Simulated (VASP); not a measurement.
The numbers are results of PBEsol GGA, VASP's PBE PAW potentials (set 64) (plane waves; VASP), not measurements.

Input for VASP

### POSCAR
```
GaSe
1
    3.7479745849     0.0000002189    -0.0000000000
   -1.8739865877     3.2458410172    -0.0000000000
    0.0000000000    -0.0000000000    19.4619296711
Ga Se
2 2
Direct
  0.6666670000   0.3333330000   0.4376060756
  0.6666670000   0.3333330000   0.5623939244
  0.3333330000   0.6666670000   0.3774652805
  0.3333330000   0.6666670000   0.6225347195
```

File KPOINTS:
```
Automatic mesh
0
Gamma
8 8 1
0 0 0
```

### INCAR
```
# general
SYSTEM =GaSe
PREC   =Accurate
ENCUT  =400   # plane-wave cut-off (eV)
LREAL  =.False.   # projection in real space or not
LASPH  =.True.   # aspherical one-centre terms

# electronic loop
EDIFF  =1E-7
NELM   =100
ALGO   =Normal
LMAXMIX=4

# smearing
ISMEAR =-5   # tetrahedra, Bloechl

# functional
GGA    =PS   # PBEsol

# ions
ISIF   =2   # forces and stress, cell fixed

# output
LWAVE  =.False.
LCHARG =.True.
LORBIT =11
NEDOS  =601
```

POTCAR, in this order: Ga_d Se (PBE.64 set). Program: vasp_std.

Output of the run:

### OSZICAR
```
       N       E                     dE             d eps       ncg     rms          rms(c)
DAV:   1     0.242581229548E+03    0.24258E+03   -0.15560E+04   508   0.138E+03
DAV:   2     0.116359548003E+02   -0.23095E+03   -0.22803E+03   537   0.319E+02
DAV:   3    -0.157829914519E+02   -0.27419E+02   -0.27298E+02   580   0.112E+02
DAV:   4    -0.168964616770E+02   -0.11135E+01   -0.11124E+01   609   0.244E+01
DAV:   5    -0.169212066069E+02   -0.24745E-01   -0.24741E-01   586   0.358E+00    0.533E+00
DAV:   6    -0.166618345105E+02    0.25937E+00   -0.46170E-01   676   0.144E+01    0.319E+00
DAV:   7    -0.165946176252E+02    0.67217E-01   -0.32757E-01   568   0.436E+00    0.445E-01
DAV:   8    -0.165952132179E+02   -0.59559E-03   -0.43315E-02   587   0.281E+00    0.291E-01
DAV:   9    -0.165951407947E+02    0.72423E-04   -0.37594E-03   566   0.725E-01    0.884E-02
DAV:  10    -0.165951044820E+02    0.36313E-04   -0.93450E-04   611   0.251E-01    0.407E-02
DAV:  11    -0.165950440885E+02    0.60394E-04   -0.30495E-04   558   0.143E-01    0.263E-02
DAV:  12    -0.165950280044E+02    0.16084E-04   -0.11616E-04   579   0.810E-02    0.187E-02
DAV:  13    -0.165951067743E+02   -0.78770E-04   -0.10856E-04   557   0.374E-02    0.130E-02
DAV:  14    -0.165951253602E+02   -0.18586E-04   -0.74871E-06   609   0.333E-02    0.904E-03
DAV:  15    -0.165951775888E+02   -0.52229E-04   -0.13625E-05   523   0.166E-02    0.397E-03
DAV:  16    -0.165951933869E+02   -0.15798E-04   -0.10699E-06   611   0.119E-02    0.209E-03
DAV:  17    -0.165952280344E+02   -0.34648E-04   -0.25170E-06   450   0.594E-03    0.119E-03
DAV:  18    -0.165952339204E+02   -0.58860E-05   -0.28682E-07   438   0.845E-03    0.566E-04
DAV:  19    -0.165952446169E+02   -0.10696E-04   -0.96890E-07   434   0.451E-03    0.578E-04
DAV:  20    -0.165952458594E+02   -0.12426E-05   -0.67248E-08   405   0.293E-03    0.215E-04
DAV:  21    -0.165952464096E+02   -0.55013E-06   -0.28396E-08   363   0.747E-04    0.425E-05
DAV:  22    -0.165952464735E+02   -0.63937E-07   -0.31952E-09   377   0.485E-04
   1 F= -.16595246E+02 E0= -.16595246E+02  d E =0.000000E+00
```

File OUTCAR:
```
------------------------ aborting loop because EDIFF is reached ----------------------------------------
  FORCE on cell =-STRESS in cart. coord.  units (eV):
  Direction    XX          YY          ZZ          XY          YZ          ZX
  --------------------------------------------------------------------------------------
  Total       -0.1604813     -0.1604813     -0.0362206     -0.0000000      0.0000000      0.0000000
  in kB       -1.0859885     -1.0859885     -0.2451072     -0.0000003      0.0000000      0.0000000
  external PRESSURE =      -0.8056947 kB  Pullay stress =       0.0000000 kB
  volume of cell :      236.76
      direct lattice vectors                 reciprocal lattice vectors
     3.747974585  0.000000219  0.000000000     0.266810765  0.154043218  0.000000000
    -1.873986588  3.245841017  0.000000000    -0.000000018  0.308086552  0.000000000
     0.000000000  0.000000000 19.461929671     0.000000000  0.000000000  0.051382366
 POSITION                                       TOTAL-FORCE (eV/Angst)
 -----------------------------------------------------------------------------------
      1.87399      1.08195      8.51666         0.000000      0.000000      0.009298
      1.87399      1.08195     10.94527        -0.000000     -0.000000     -0.009298
     -0.00000      2.16390      7.34620         0.000000      0.000000     -0.022653
     -0.00000      2.16390     12.11573         0.000000      0.000000      0.022653
 -----------------------------------------------------------------------------------
    total drift:                               -0.000230      0.000151      0.000000
  FREE ENERGIE OF THE ION-ELECTRON SYSTEM (eV)
  ---------------------------------------------------
  free  energy   TOTEN  =       -16.5952464735 eV

  energy  without entropy=      -16.5952464735  energy(sigma->0) =      -16.59524647

 total charge

# of ion       s       p       d       tot
------------------------------------------
    1        0.896   0.755   9.995  11.647
    2        0.896   0.755   9.995  11.647
    3        1.469   2.352   0.031   3.852
    4        1.469   2.352   0.031   3.852
--------------------------------------------------
tot          4.731   6.214  20.052  30.996
```
(Selected blocks of OUTCAR.)

The cell holds a wide vacuum, so values per volume refer to the whole cell.

The cell is a sheet with vacuum, built from a generated structure.
